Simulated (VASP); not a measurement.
Tl5Si4 (a cell with a defect): single point with PBE

The system is Tl5Si4 (a cell with a defect).

```xyz
9
Lattice="6.6259 -0.2447 0.0371 -0.2447 6.7753 -0.1057 0.0371 -0.1057 6.6459" Properties=species:S:1:pos:R:3 pbc="T T T"
Tl   -0.0919    3.2521    3.3623
Tl    2.9883   -0.1081    3.2325
Tl    6.1002    6.4490    3.1088
Tl    3.3262   -0.0367    6.5386
Tl    3.2626    3.3694    6.5247
Si    1.6789    1.6034    1.7139
Si    1.3943    4.6861    5.2321
Si    4.4565    4.9081    1.7555
Si    4.7970    1.2974    4.7073
```

The cell was built by a generator and needn't be a form met in nature.

- Program: VASP 6.6.1
- Task: single point
- Functional: PBE
- Potentials or basis: VASP PAW PBE potentials, release 64 (Tl_d, Si)
- Cutoff: 520 eV
- k mesh: 2 × 2 × 2
- Occupations: fermi-dirac, width 0.1 eV
- Spin: no spin polarisation
- Dipole correction: no
- Further INCAR settings: ALGO = Fast; EDIFF = 1e-06; NBANDS = 50

The pressure is 0.7 GPa. The largest force is 1.070 eV/Å and the band gap on the k mesh is none (metal or under the smearing width).

Forces in eV/Å, atoms in the order of the input:
```
Tl   0.053  0.398 -0.159
Tl  -0.082 -0.553  0.242
Tl   0.704 -0.047  0.062
Tl  -0.107 -0.186  0.273
Tl   0.212 -0.840 -0.073
Si  -0.174  0.286 -0.096
Si  -0.175  0.743 -0.750
Si  -0.152 -0.325  0.114
Si  -0.280  0.523  0.388
```

Stress tensor (GPa, compression positive):
```
0.51 0.50 0.88
0.50 1.12 0.65
0.88 0.65 0.40
```

Levels at points of the mesh, in eV from the Fermi level:
| k point | band 37 | band 38 | band 39 | band 40 | band 41 | band 42 | band 43 | band 44 | band 45 | band 46 |
| --- | --- | --- | --- | --- | --- | --- | --- | --- | --- | --- |
| (0.00, 0.00, 0.00) | -1.71 | -1.25 | -1.14 | -0.65 | 0.45 | 0.63 | 0.80 | 0.99 | 1.38 | 1.55 |
| (0.50, 0.00, 0.00) | -1.24 | -0.98 | -0.71 | -0.32 | -0.03 | 0.26 | 0.43 | 1.55 | 1.93 | 2.24 |
| (0.00, 0.50, 0.00) | -1.17 | -0.85 | -0.82 | -0.31 | -0.17 | 0.81 | 0.88 | 1.19 | 1.44 | 2.41 |
| (0.50, 0.50, 0.00) | -1.25 | -0.86 | -0.29 | -0.15 | -0.08 | 0.62 | 0.87 | 1.13 | 1.39 | 2.12 |
| (0.00, 0.00, 0.50) | -1.27 | -0.93 | -0.64 | -0.48 | -0.19 | 0.50 | 0.59 | 1.48 | 2.10 | 2.35 |
| (0.50, 0.00, 0.50) | -1.19 | -0.98 | -0.67 | -0.52 | -0.01 | 0.53 | 0.75 | 1.82 | 1.96 | 2.00 |
| (0.00, 0.50, 0.50) | -1.10 | -0.76 | -0.31 | -0.23 | -0.11 | 0.46 | 0.79 | 1.01 | 1.16 | 2.15 |
| (0.50, 0.50, 0.50) | -0.79 | -0.72 | -0.26 | -0.17 | 0.09 | 0.42 | 0.56 | 0.96 | 1.98 | 2.31 |

Run time: 2.5 min on 1 thread of Intel(R) Xeon(R) Platinum 8259CL CPU @ 2.50GHz (Skylake/Cascade Lake) (shared host), peak memory 0.39 GiB.

Caveat: the k mesh is coarse (spacing up to 0.48 Å⁻¹), so the values aren't converged. Spin-orbit coupling is left out, which matters for the levels of Tl.
